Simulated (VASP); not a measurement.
All values below come from PBE GGA, VASP's PBE PAW potentials (set 64) (plane waves; VASP).

The input files of a VASP run:

**POSCAR**
```
CeHg
1
    3.8415200000     0.0000000000     0.0000000000
    0.0000000000     3.8415200000     0.0000000000
    0.0000000000     0.0000000000     3.8415200000
Ce Hg
1 1
Direct
  0.0000000000   0.0000000000   0.0000000000
  0.5000000000   0.5000000000   0.5000000000
```

### INCAR
```
SYSTEM = CeHg
PREC = Accurate; ENCUT = 400; LREAL = .FALSE.
LASPH = .TRUE.
EDIFF = 1E-6; NELM = 100; ALGO = Normal
IMIX = 1; AMIX = 0.1; BMIX = 1.0
LMAXMIX = 6
ISMEAR = 1; SIGMA = 0.1
GGA = PE
ISPIN = 2
ISIF = 2
LWAVE = .FALSE.; LCHARG = .FALSE.; LORBIT = 10
```

File KPOINTS:
```
K-points
0
gamma
  9 9 9
0 0 0
```

POTCAR, in this order: Ce Hg (PBE.64 set). Program: vasp_std. The INCAR's line for the spin-polarised start is left out here.

Output of the run:

File OUTCAR:
```
 ion  position               nearest neighbor table
   1  0.000  0.000  0.000-   2 3.33   2 3.33   2 3.33   2 3.33   2 3.33   2 3.33   2 3.33   2 3.33
  LATTYP: Found a simple cubic cell.
 ALAT       =     3.8415200000
 Subroutine PRICEL returns:
 Original cell was already a primitive cell.
 Subroutine GETGRP returns: Found 48 space group operations
The static configuration has the point symmetry O_h .
The dynamic configuration has the point symmetry O_h .
The overall configuration has the point symmetry O_h .
 Subroutine INISYM returns: Found 48 space group operations
 Subroutine IBZKPT returns following result:
 Found     35 irreducible k-points:

 Following reciprocal coordinates:
            Coordinates               Weight
  0.000000  0.000000  0.000000      1.000000
  0.111111  0.000000  0.000000      6.000000
  0.222222  0.000000  0.000000      6.000000
  0.333333  0.000000  0.000000      6.000000
  0.444444  0.000000  0.000000      6.000000
  0.111111  0.111111  0.000000     12.000000
  0.222222  0.111111  0.000000     24.000000
  0.333333  0.111111  0.000000     24.000000
  0.444444  0.111111  0.000000     24.000000
...
```

### OSZICAR
```
       N       E                     dE             d eps       ncg     rms          rms(c)
DAV:   1     0.184520373853E+03    0.18452E+03   -0.90518E+03  2380   0.137E+03
DAV:   2     0.155948480303E+02   -0.16893E+03   -0.16072E+03  3077   0.251E+02
DAV:   3    -0.602499518691E+01   -0.21620E+02   -0.21043E+02  3026   0.108E+02
DAV:   4    -0.699728965762E+01   -0.97229E+00   -0.91223E+00  3754   0.215E+01
DAV:   5    -0.707620308468E+01   -0.78913E-01   -0.76410E-01  3759   0.460E+00    0.669E+00
DAV:   6    -0.692127848481E+01    0.15492E+00   -0.10201E+00  3839   0.545E+00    0.472E+00
DAV:   7    -0.683012820627E+01    0.91150E-01   -0.20330E-01  3352   0.296E+00    0.362E+00
DAV:   8    -0.678076540808E+01    0.49363E-01   -0.62138E-02  3315   0.167E+00    0.314E+00
DAV:   9    -0.675000380969E+01    0.30762E-01   -0.30400E-02  3154   0.121E+00    0.279E+00
DAV:  10    -0.673040350302E+01    0.19600E-01   -0.18643E-02  3364   0.907E-01    0.252E+00
DAV:  11    -0.671763518209E+01    0.12768E-01   -0.10639E-02  3262   0.691E-01    0.230E+00
DAV:  12    -0.670919691312E+01    0.84383E-02   -0.68914E-03  3578   0.533E-01    0.210E+00
DAV:  13    -0.670344990797E+01    0.57470E-02   -0.37007E-03  3301   0.396E-01    0.193E+00
DAV:  14    -0.669945548331E+01    0.39944E-02   -0.23663E-03  3371   0.311E-01    0.177E+00
DAV:  15    -0.669661972699E+01    0.28358E-02   -0.13867E-03  3302   0.235E-01    0.162E+00
DAV:  16    -0.669456554371E+01    0.20542E-02   -0.91504E-04  3510   0.185E-01    0.148E+00
DAV:  17    -0.669304872474E+01    0.15168E-02   -0.55241E-04  3486   0.141E-01    0.134E+00
DAV:  18    -0.669191118434E+01    0.11375E-02   -0.35144E-04  3551   0.111E-01    0.122E+00
DAV:  19    -0.669104846467E+01    0.86272E-03   -0.21940E-04  3328   0.864E-02    0.111E+00
DAV:  20    -0.669038908919E+01    0.65938E-03   -0.14714E-04  3441   0.698E-02    0.100E+00
DAV:  21    -0.668988269806E+01    0.50639E-03   -0.99948E-05  3547   0.567E-02    0.908E-01
DAV:  22    -0.668949244464E+01    0.39025E-03   -0.69987E-05  3589   0.473E-02    0.820E-01
DAV:  23    -0.668919129057E+01    0.30115E-03   -0.51267E-05  3564   0.408E-02    0.740E-01
DAV:  24    -0.668895904937E+01    0.23224E-03   -0.38767E-05  3543   0.356E-02    0.667E-01
DAV:  25    -0.668878022787E+01    0.17882E-03   -0.30426E-05  3643   0.317E-02    0.601E-01
DAV:  26    -0.668864274633E+01    0.13748E-03   -0.24759E-05  3574   0.292E-02    0.541E-01
DAV:  27    -0.668853731117E+01    0.10544E-03   -0.21978E-05  3620   0.271E-02    0.486E-01
DAV:  28    -0.668845664132E+01    0.80670E-04   -0.17907E-05  3579   0.252E-02    0.437E-01
DAV:  29    -0.668839501228E+01    0.61629E-04   -0.15677E-05  3625   0.237E-02    0.393E-01
DAV:  30    -0.668834796579E+01    0.47046E-04   -0.13820E-05  3511   0.224E-02    0.354E-01
DAV:  31    -0.668831198580E+01    0.35980E-04   -0.11864E-05  3318   0.210E-02    0.318E-01
DAV:  32    -0.668828436704E+01    0.27619E-04   -0.11069E-05  3259   0.207E-02    0.286E-01
DAV:  33    -0.668826306434E+01    0.21303E-04   -0.10002E-05  3290   0.199E-02    0.258E-01
DAV:  34    -0.668824647982E+01    0.16585E-04   -0.88177E-06  3188   0.188E-02    0.232E-01
DAV:  35    -0.668823341364E+01    0.13066E-04   -0.82107E-06  3171   0.179E-02    0.209E-01
DAV:  36    -0.668822296668E+01    0.10447E-04   -0.69844E-06  3022   0.165E-02    0.188E-01
DAV:  37    -0.668821447694E+01    0.84897E-05   -0.59175E-06  3107   0.156E-02    0.170E-01
DAV:  38    -0.668820737777E+01    0.70992E-05   -0.43091E-06  2947   0.143E-02    0.153E-01
DAV:  39    -0.668820061650E+01    0.67613E-05    0.20968E-06  2846   0.134E-02    0.138E-01
DAV:  40    -0.668819534835E+01    0.52681E-05   -0.19119E-06  2812   0.127E-02    0.125E-01
DAV:  41    -0.668819095918E+01    0.43892E-05   -0.24424E-06  2760   0.121E-02    0.113E-01
DAV:  42    -0.668818727377E+01    0.36854E-05   -0.18822E-06  2596   0.113E-02    0.102E-01
DAV:  43    -0.668818422062E+01    0.30532E-05   -0.17530E-06  2584   0.109E-02    0.917E-02
DAV:  44    -0.668818174180E+01    0.24788E-05   -0.11868E-06  2421   0.104E-02    0.827E-02
DAV:  45    -0.668817980518E+01    0.19366E-05   -0.11330E-06  2414   0.995E-03    0.746E-02
DAV:  46    -0.668817836802E+01    0.14372E-05   -0.65048E-07  2118   0.923E-03    0.671E-02
DAV:  47    -0.668817740429E+01    0.96373E-06   -0.91632E-07  2246   0.870E-03
   1 F= -.66881774E+01 E0= -.66856816E+01  d E =-.748756E-02  mag=     1.3568
```

File OUTCAR:
```
------------------------ aborting loop because EDIFF is reached ----------------------------------------
  FORCE on cell =-STRESS in cart. coord.  units (eV):
  Direction    XX          YY          ZZ          XY          YZ          ZX
  --------------------------------------------------------------------------------------
  Total       -0.3023817     -0.3023817     -0.3023817     -0.0000000     -0.0000000      0.0000000
  in kB       -8.5458796     -8.5458796     -8.5458796     -0.0000000     -0.0000000      0.0000000
  external PRESSURE =      -8.5458796 kB  Pullay stress =       0.0000000 kB
  volume of cell :       56.69
      direct lattice vectors                 reciprocal lattice vectors
     3.841520000  0.000000000  0.000000000     0.260313626  0.000000000  0.000000000
     0.000000000  3.841520000  0.000000000     0.000000000  0.260313626  0.000000000
     0.000000000  0.000000000  3.841520000     0.000000000  0.000000000  0.260313626
 POSITION                                       TOTAL-FORCE (eV/Angst)
 -----------------------------------------------------------------------------------
      0.00000      0.00000      0.00000         0.000000      0.000000      0.000000
      1.92076      1.92076      1.92076         0.000000      0.000000      0.000000
 -----------------------------------------------------------------------------------
    total drift:                                0.000000      0.000000      0.000000
  FREE ENERGIE OF THE ION-ELECTRON SYSTEM (eV)
  ---------------------------------------------------
  free  energy   TOTEN  =        -6.6881774043 eV

  energy  without entropy=       -6.6806898433  energy(sigma->0) =       -6.68568155

 total charge

# of ion       s       p       d       f       tot
--------------------------------------------------
    1        2.041   5.678   0.784   1.068   9.570
    2        0.911   0.415   9.236   0.000  10.561
--------------------------------------------------
tot          2.951   6.092  10.020   1.068  20.132

 magnetization (x)

# of ion       s       p       d       f       tot
--------------------------------------------------
    1        0.002  -0.000   0.219   0.810   1.030
    2       -0.009   0.015   0.014   0.000   0.020
--------------------------------------------------
tot         -0.007   0.015   0.232   0.810   1.051
```
(Selected blocks of OUTCAR.)

The run has a spin-polarised start.

The structure comes from a computed database's CeHg entry (Pm-3m); how it stands against other phases isn't given here. The cell was not relaxed at this level. The run is one of a series of settings (AMIX = 0.1, BMIX = 1.0, IMIX = 1 against the base run), some of them coarse on purpose.
